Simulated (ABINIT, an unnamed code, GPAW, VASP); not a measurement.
**Code comparison for Ti (P1, 3 atoms in the cell)**

Self-consistent single point.

```
Ti
1.0
    4.56737     0.00000     0.00000
   -2.28369     3.95546     0.00000
    0.00000     0.00000     2.82624
Ti
3
Direct
  0.00179   0.00843   0.02665
  0.31972   0.65167   0.49430
  0.67849   0.33990   0.47906
```

All programs got the same cell, k-point mesh and kind of occupations (in the unnamed code's words: kpoints.mp_grid.grid = 5 5 7; scf.occupations.method = fermi_dirac; scf.occupations.width = 0.01 Ry); potentials, basis and cutoffs are each program's usual ones.

```tsv
code	model	pressure (GPa)	largest force (eV/Å)	cutoff
VASP	PBEsol, VASP's PBE PAW potentials (set 64)	-3.27	0.632	300 eV
unnamed code	PBEsol, default PAW files made with PBE	-2.96	0.622	default
GPAW	PBEsol, GPAW PAW datasets PBEsol (made by gpaw-setup)	-2.68	0.625	850 eV
ABINIT	PBEsol, norm-conserving pseudopotentials (PseudoDojo nc-sr-04 PBEsol standard)	-2.91	0.624	1143 eV
```

Size of the force on each atom (eV/Å): Sizes of forces hide their directions.

```csv
code,Ti1,Ti2,Ti3
VASP,0.632,0.464,0.475
unnamed code,0.622,0.460,0.472
GPAW,0.625,0.473,0.481
ABINIT,0.624,0.462,0.474
```

The spread over the programs that give each value: pressure within 0.59 GPa; largest force within 0.010 eV/Å.

The starting cell comes from a database of computed structures (which also holds hypothetical and non-ambient phases and stackings), without a prior relaxation at this level. Its atoms were displaced at random from the sites of space group no. 191. On the unnamed code's run: Spin polarisation is off.

Task: Why do the programs differ, and what cannot be compared?

Result: Differences of this kind can come from the potentials, where these differ, and from what each basis and cutoff leave unconverged. The zero of total energies and Fermi levels follows the potentials and each program's conventions, so they are not compared here. The unnamed code's pressure is given at a fixed set of plane waves, as the other plane-wave codes print theirs. The unnamed code's smearing width of 0.01 Ry is the others' 0.136 eV to rounding, so it doesn't explain the differences.

VASP's run is marked for a possible Pulay error in its stress at this cutoff; no cutoff test was made.

Left out of this page: Quantum ESPRESSO, CP2K, Elk, FLEUR and SIESTA (not drawn, or without a comparable value).

The unnamed code is an electronic-structure program.

Keys are those of the unnamed code.
